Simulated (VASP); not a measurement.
The system is TaPbO4.

```
Ta Pb O
1.0
     3.24664   -3.36109    0.00000
     3.24664    3.36109    0.00000
     0.00000    0.00000    3.11583
Ta Pb O
1 1 4
Direct
  0.50000 0.50000 0.50000
  0.00000 0.00000 0.00000
  0.19473 0.80527 0.50000
  0.80527 0.19473 0.50000
  0.30632 0.30632 0.00000
  0.69368 0.69368 0.00000
```

The cell was built by a generator and needn't be a form met in nature.

```yaml
Program: VASP 6.6.1
Task: relaxation of cell and atoms
Functional: PBE
Potentials_or_basis: VASP PAW PBE potentials, release 64 (Ta_pv, Pb_d, O)
Cutoff: 520 eV
k_mesh: 3 × 3 × 5
Occupations: gaussian, width 0.15 eV
Spin: no spin polarisation
```

At the start: pressure 46.4 GPa; volume 11.33 Å³/atom.

Question: Where does the relaxation end?

Answer: Over 12 steps the energy falls by 555.4 meV/atom and the volume is 14.24 Å³/atom (+25.6 %); space group Cmmm (No. 65, to 0.05 Å).

Step by step:
```tsv
step	energy change (eV)	largest force (eV/Å)	pressure (GPa)	volume (Å³)
1	0.0000	4.8872	46.38	68.00
2	-0.8299	2.0476	-25.17	105.30
3	-2.7839	2.2718	-6.82	85.22
4	-2.7880	2.2659	-5.53	84.46
5	-3.1466	1.3604	7.35	82.71
6	-3.1961	0.4232	3.75	83.14
7	-3.2995	0.7705	0.18	85.83
8	-3.3137	0.4538	0.93	85.13
9	-3.3275	0.1832	-1.35	86.05
10	-3.3277	0.1875	-1.17	85.96
11	-3.3321	0.0160	0.42	85.29
12	-3.3324	0.0397	0.12	85.44
```

Final structure:
```cif
data_structure
_symmetry_space_group_name_H-M 'P 1'
_symmetry_Int_Tables_number 1
_cell_length_a 5.1384
_cell_length_b 5.1384
_cell_length_c 3.2369
_cell_angle_alpha 90.000
_cell_angle_beta 90.000
_cell_angle_gamma 88.640
_cell_volume 85.44
loop_
_atom_site_label
_atom_site_type_symbol
_atom_site_fract_x
_atom_site_fract_y
_atom_site_fract_z
_atom_site_occupancy
Ta1 Ta 0.50000 0.50000 0.50000 1
Pb1 Pb 0.00000 0.00000 0.00000 1
O1 O 0.22606 0.77394 0.50000 1
O2 O 0.77394 0.22606 0.50000 1
O3 O 0.32851 0.32851 0.00000 1
O4 O 0.67149 0.67149 0.00000 1
```

Caveat: the k mesh is coarse (spacing up to 0.45 Å⁻¹), so the values aren't converged; the volume moved by over 15 % at a fixed basis, so the end points are rough; an odd number of electrons without spin polarisation forces a metal; a magnetic or distorted state may lie lower.

Timing: the PBE cell relaxation behind this (6 atoms in its input) took 38 s of wall time on 2 MPI ranks of AMD EPYC 9R45 (Zen 5). Launch command: `mpirun -np 2 vasp_std > vasp.out`. The host was shared, so the time is rough.
